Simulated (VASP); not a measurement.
# V3RuN (Pm-3m) in VASP: notebook

The runs below take V3RuN through relaxation of cell and atoms, single point, with PBE.

Everything below comes from runs of VASP 6.6.1. Logs are shortened: lines on timing, memory, paths and dates and some standing lists are left out, and cuts for length are marked.

### Step 1. The crystal as given

The structure is cubic, space group Pm-3m (No. 221). The conventional cell has a = 3.890 Å, b = 3.890 Å, c = 3.890 Å, α = 90.00°, β = 90.00°, γ = 90.00°. Around Ru (site symmetry m-3m) lie 12 V at 2.75 Å. V (site symmetry 4/mmm) has 2 N at 1.94 Å as nearest neighbours. N (site symmetry m-3m) is surrounded by 6 V at 1.94 Å.

The cell was built by a generator and needn't be a form met in nature.

### Step 2. Relaxation of cell and atoms, PBE

Contents of INCAR:

```
SYSTEM = V3RuN
  PREC = Accurate
  ENCUT = 600
  EDIFF = 1E-7
  ISMEAR = -1
  SIGMA = 0.1
  LREAL = .False.
  LASPH = .True.
  NELM = 100
  ALGO = Normal
  ISIF = 3
  LWAVE = .False.
  LCHARG = .False.
  GGA = PE
  IBRION = 2
  NSW = 60
  EDIFFG = -0.01
```

Contents of KPOINTS:

```
Automatic mesh
0
Gamma
  5 5 5
  0 0 0
```

Contents of POSCAR:

```
V3RuN
1.0
    3.8899709900      0.0000000000      0.0000000000
    0.0000000000      3.8899709900      0.0000000000
    0.0000000000      0.0000000000      3.8899709900
Ru V N
1 3 1
Direct
    0.0000000000      0.0000000000      0.0000000000
    0.0000000000      0.5000000000      0.5000000000
    0.5000000000      0.0000000000      0.5000000000
    0.5000000000      0.5000000000      0.0000000000
    0.5000000000      0.5000000000      0.5000000000
```

Potentials or basis: VASP PAW PBE potentials, release 64 (Ru_pv, V_sv, N).

Command:

```sh
$ cat potpaw_PBE.64/Ru_pv/POTCAR potpaw_PBE.64/V_sv/POTCAR potpaw_PBE.64/N/POTCAR > POTCAR
$ mpirun -np 1 vasp_std > vasp.out
```

OUTCAR:

```text
SYSTEM = V3RuN
   PREC = Accurate
   ENCUT = 600
   EDIFF = 1E-7
   ISMEAR = -1
   LREAL = .False.
   LASPH = .True.
   NELM = 100
   ISIF = 3
   GGA = PE
   IBRION = 2
   NSW = 60
   EDIFFG = -0.01

 ion  position               nearest neighbor table
   1  0.000  0.000  0.000-   2 2.75   3 2.75   4 2.75   2 2.75   3 2.75   2 2.75   4 2.75   2 2.75
                             3 2.75   4 2.75   3 2.75   4 2.75
   2  0.000  0.500  0.500-   5 1.94   5 1.94   4 2.75   1 2.75   1 2.75   4 2.75   1 2.75   3 2.75
                             1 2.75   3 2.75   4 2.75   3 2.75   4 2.75   3 2.75
   3  0.500  0.000  0.500-   5 1.94   5 1.94   4 2.75   1 2.75   1 2.75   4 2.75   2 2.75   4 2.75
                             2 2.75   4 2.75   1 2.75   2 2.75   1 2.75   2 2.75
   4  0.500  0.500  0.000-   5 1.94   5 1.94   3 2.75   1 2.75   2 2.75   3 2.75   2 2.75   1 2.75
                             3 2.75   3 2.75   1 2.75   2 2.75   2 2.75   1 2.75
   5  0.500  0.500  0.500-   2 1.94   3 1.94   4 1.94   4 1.94   3 1.94   2 1.94

  LATTYP: Found a simple cubic cell.
 ALAT       =     3.8899709900

  Lattice vectors:

 A1 = (   3.8899709900,   0.0000000000,   0.0000000000)
 A2 = (   0.0000000000,   3.8899709900,   0.0000000000)
 A3 = (   0.0000000000,   0.0000000000,   3.8899709900)

Analysis of symmetry for initial positions (statically):
=====================================================================
 Subroutine PRICEL returns:
 Original cell was already a primitive cell.

 Routine SETGRP: Setting up the symmetry group for a
 simple cubic supercell.

 Subroutine GETGRP returns: Found 48 space group operations
 (whereof 48 operations were pure point group operations)
 out of a pool of 48 trial point group operations.

The static configuration has the point symmetry O_h .

Analysis of symmetry for dynamics (positions and initial velocities):
=====================================================================
 Subroutine PRICEL returns:
 Original cell was already a primitive cell.

 Routine SETGRP: Setting up the symmetry group for a
 simple cubic supercell.

 Subroutine GETGRP returns: Found 48 space group operations
 (whereof 48 operations were pure point group operations)
 out of a pool of 48 trial point group operations.

The dynamic configuration has the point symmetry O_h .

 Subroutine INISYM returns: Found 48 space group operations
 (whereof 48 operations are pure point group operations),
 and found     1 'primitive' translations

----------------------------------------------------------------------------------------

                                     Primitive cell

[... 90 lines left out ...]
   TEBEG  =    0.0;   TEEND  =   0.0 temperature during run
   PSTRESS=    0.0 pullay stress
   NELECT =      58.0000    total number of electrons
   NUPDOWN=      -1.0000    fix difference up-down
   EMIN   =  10.00;   EMAX   =-10.00  energy-range for DOS
   EFERMI =   0.00;   METHOD = LEGACY
   ISMEAR =    -1;   SIGMA  =   0.10  broadening in eV -4-tet -1-fermi 0-gaus
   EFERMI_NEDOS =   21; number of points for ismear=-14 and -15
   IALGO  =     38    algorithm
   IMIX   =      4    mixing-type and parameters
     AMIX     =   0.40;   BMIX     =  1.00
     AMIX_MAG =   1.60;   BMIX_MAG =  1.00
  volume/ion in A,a.u.               =      11.77        79.44
  Fermi-wavevector in a.u.,A,eV,Ry     =   1.629063  3.078482 36.107757  2.653845
  Thomas-Fermi vector in A             =   2.721591
   LORBIT       =      0    0 simple, 1 ext, 2 COOP (PROOUT), +10 PAW based schemes
   GGA     = PE    functional components
   LHFCALC =     F    Hartree Fock is set to
   AEXX    =    0.0000 exact exchange contribution
   IVDW    =     0    specifies the selected vdW correction
   LEPSILON=     F    determine dielectric tensor
   LRPA    =     F    only Hartree local field effects (RPA)
 conjugate gradient relaxation of ions
 non-spin polarized calculation
  energy-cutoff  :      600.00
  volume of cell :       58.86
 maximum number of plane-waves:      1973
 NGX is ok and might be reduce to    32
   NGX = 15   NGY = 15   NGZ = 15

--------------------------------------- Ionic step        1  -------------------------------------------

 number of electron      58.0000031 magnetization

 Free energy of the ion-electron system (eV)
  ---------------------------------------------------
  ext. energy  EPLUGINS =         0.00000000
  ---------------------------------------------------
  free energy    TOTEN  =       -47.44704719 eV

  energy without entropy =      -47.28870476  energy(sigma->0) =      -47.36787598

------------------------ aborting loop because EDIFF is reached ----------------------------------------

  FORCE on cell =-STRESS in cart. coord.  units (eV):
  Direction    XX          YY          ZZ          XY          YZ          ZX
  --------------------------------------------------------------------------------------
  -------------------------------------------------------------------------------------
  Total        1.8869585      1.8869585      1.8869585      0.0000000     -0.0000000      0.0000000
  in kB       51.3610451     51.3610451     51.3610451      0.0000000     -0.0000000      0.0000000
  external PRESSURE =      51.3610451 kB  Pullay stress =       0.0000000 kB
[... 26 lines left out ...]
--------------------------------------- Ionic step        2  -------------------------------------------

 number of electron      58.0000001 magnetization

 E-fermi :   9.9670     XC(G=0): -12.9891

 val. band max:        9.9495755441   @ k =   0.4000   0.4000   0.4000
 cond. band min:      10.1201666161   @ k =   0.4000   0.2000   0.0000
 fundamental gap:      0.1705910720
 Fermi energy:         9.9670024587

 k-point     1 :       0.0000    0.0000    0.0000
  band No.  band energies     occupation
      1     -54.4739      2.00000
      2     -54.3620      2.00000
      3     -54.3620      2.00000
      4     -32.2294      2.00000
      5     -32.2294      2.00000
      6     -32.2294      2.00000
[... 397 lines left out ...]
--------------------------------------- Ionic step        3  -------------------------------------------

 number of electron      58.0000032 magnetization

 Free energy of the ion-electron system (eV)
  ---------------------------------------------------
  ext. energy  EPLUGINS =         0.00000000
  ---------------------------------------------------
  free energy    TOTEN  =       -47.46565409 eV

  energy without entropy =      -47.30184697  energy(sigma->0) =      -47.38375053

 E-fermi :  10.4278     XC(G=0): -13.1811

 val. band max:       10.3870089460   @ k =   0.4000   0.0000   0.0000
 cond. band min:      10.4279653079   @ k =   0.4000   0.4000   0.4000
 fundamental gap:      0.0409563619
 Fermi energy:        10.4277866008

 k-point     1 :       0.0000    0.0000    0.0000
  band No.  band energies     occupation
      1     -53.9720      2.00000
      2     -53.8424      2.00000
      3     -53.8424      2.00000
      4     -31.7961      2.00000
      5     -31.7961      2.00000
      6     -31.7961      2.00000
[... 391 lines left out ...]
  FREE ENERGIE OF THE ION-ELECTRON SYSTEM (eV)
  ---------------------------------------------------
  free  energy   TOTEN  =       -47.4656540884 eV

  energy  without entropy=      -47.3018469710  energy(sigma->0) =      -47.38375053

 reached required accuracy - stopping structural energy minimisation
```

OSZICAR:

```text
N       E                     dE             d eps       ncg     rms          rms(c)
DAV:   1     0.922914607792E+03    0.92291E+03   -0.37326E+04   680   0.218E+03
DAV:   2     0.168247354239E+02   -0.90609E+03   -0.89616E+03   682   0.671E+02
DAV:   3    -0.554257231648E+02   -0.72250E+02   -0.70877E+02   936   0.178E+02
[... 35 lines left out ...]
DAV:   7    -0.474656671913E+02    0.40480E-04   -0.57331E-04   802   0.153E-01    0.352E-02
DAV:   8    -0.474656576063E+02    0.95850E-05   -0.25965E-05   818   0.366E-02    0.183E-02
DAV:   9    -0.474656545269E+02    0.30794E-05   -0.15726E-05   852   0.177E-02    0.486E-03
DAV:  10    -0.474656540205E+02    0.50640E-06   -0.70156E-07   632   0.573E-03    0.101E-03
DAV:  11    -0.474656540884E+02   -0.67940E-07   -0.26229E-08   368   0.124E-03
   3 F= -.47465654E+02 E0= -.47383751E+02  d E =-.186069E-01
```

CONTCAR:

```text
V3RuN
   1.00000000000000
     3.9160825455435471   -0.0000000000000000    0.0000000000000000
     0.0000000000000000    3.9160825455435471   -0.0000000000000000
    -0.0000000000000000   -0.0000000000000000    3.9160825455435471
  Ru              V               N
     1     3     1
Direct
     0.0000000000000000    0.0000000000000000    0.0000000000000000
     0.0000000000000000    0.5000000000000000    0.5000000000000000
     0.5000000000000000    0.0000000000000000    0.5000000000000000
     0.5000000000000000    0.5000000000000000    0.0000000000000000
     0.5000000000000000    0.5000000000000000    0.5000000000000000

  0.00000000E+00  0.00000000E+00  0.00000000E+00
  0.00000000E+00  0.00000000E+00  0.00000000E+00
  0.00000000E+00  0.00000000E+00  0.00000000E+00
  0.00000000E+00  0.00000000E+00  0.00000000E+00
  0.00000000E+00  0.00000000E+00  0.00000000E+00
```

It took 33 s on 1 thread of Intel Xeon 6975P-C (Granite Rapids), shared host; peak memory 0.2 GiB.

Results:

| Item | Value |
| --- | --- |
| Free energy | -47.4657 eV |
| Relaxed volume | 12.01 Å³/atom |
| Relaxed cell | a = 3.916 Å, b = 3.916 Å, c = 3.916 Å, α = 90.00°, β = 90.00°, γ = 90.00° |
| Space group after relaxing (to 0.05 Å) | Pm-3m (No. 221) |
| Energy gained by relaxing | 3.7 meV/atom |
| Ionic steps | 3 |
| Pressure after relaxing | 0.0 GPa |
| Band gap on the k mesh | none (metal or under the smearing width) |

Step by step:
| step | energy change (eV) | largest force (eV/Å) | pressure (GPa) | volume (Å³) |
| --- | --- | --- | --- | --- |
| 1 | 0.0000 | 0.0000 | 5.14 | 58.86 |
| 2 | 0.0344 | 0.0000 | -7.87 | 62.14 |
| 3 | -0.0186 | 0.0000 | -0.05 | 60.06 |

Final structure:
```cif
data_structure
_symmetry_space_group_name_H-M 'P 1'
_symmetry_Int_Tables_number 1
_cell_length_a 3.9161
_cell_length_b 3.9161
_cell_length_c 3.9161
_cell_angle_alpha 90.000
_cell_angle_beta 90.000
_cell_angle_gamma 90.000
_cell_volume 60.06
loop_
_atom_site_label
_atom_site_type_symbol
_atom_site_fract_x
_atom_site_fract_y
_atom_site_fract_z
_atom_site_occupancy
Ru1 Ru 0.00000 0.00000 0.00000 1
V1 V 0.00000 0.50000 0.50000 1
V2 V 0.50000 0.00000 0.50000 1
V3 V 0.50000 0.50000 0.00000 1
N1 N 0.50000 0.50000 0.50000 1
```

Levels at points of the mesh, in eV from the Fermi level:
```csv
k point,band 26,band 27,band 28,band 29,band 30,band 31,band 32,band 33
"(0.00, 0.00, 0.00)",-0.70,-0.70,-0.70,0.97,0.97,1.98,1.98,2.50
```

Caveat: the run has no spin polarisation. With open d or f shells a metallic result of PBE can be an artefact of self-interaction; +U or a hybrid may open a gap.

(Part 1 of 2 ends here.)
